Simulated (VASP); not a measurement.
Data:

```
CrCl3
1.0
    3.02594     1.74703     6.01718
   -3.02594     1.74703     6.01718
    0.00000    -3.49405     6.01718
Cr Cl
2 6
Cartesian
  0.00000   0.00000   6.01965
  0.00000   0.00000  12.03189
  1.95061  -0.11871   7.36503
 -1.95061   0.11871  10.68651
 -0.87250   1.74863   7.36503
  0.87250  -1.74863  10.68651
 -1.07811  -1.62992   7.36503
  1.07811   1.62992  10.68651
```

These are PBEsol GGA, VASP's PBE PAW potentials (set 64) (plane waves; VASP 6.6.1) values and carry that method's errors. Settings: 300 eV cut-off, 3×3×3 Γ-centred mesh, Fermi-Dirac smearing of 0.050 eV, potentials Cr_pv Cl.

At this cut-off the stress carries a Pulay error, which pulls relaxed volumes low. The run has a spin-polarised start. It ended ferromagnetic, with 6 μB per cell. Other spin orders were not tried in this run.

Q: Give the force on each atom (eV/Å).

A: 
| atom | Fx | Fy | Fz |
|---|---|---|---|
| Cr1 | 0.000 | 0.000 | -0.011 |
| Cr2 | 0.000 | 0.000 | 0.011 |
| Cl3 | -0.144 | -0.250 | -0.459 |
| Cl4 | 0.144 | 0.250 | 0.459 |
| Cl5 | 0.289 | 0.001 | -0.459 |
| Cl6 | -0.289 | -0.001 | 0.459 |
| Cl7 | -0.145 | 0.249 | -0.459 |
| Cl8 | 0.145 | -0.249 | 0.459 |

Q: Give the stress tensor in GPa (positive for a compressed cell).

A: 
```
-3.97   0.00   0.00
 0.00  -3.97   0.00
 0.00   0.00  -3.54
```
The pressure is its mean diagonal, -3.83 GPa.

The structure comes from a computed database's CrCl3 entry (R-3); how it stands against other phases isn't given here. The cell was not relaxed at this level.
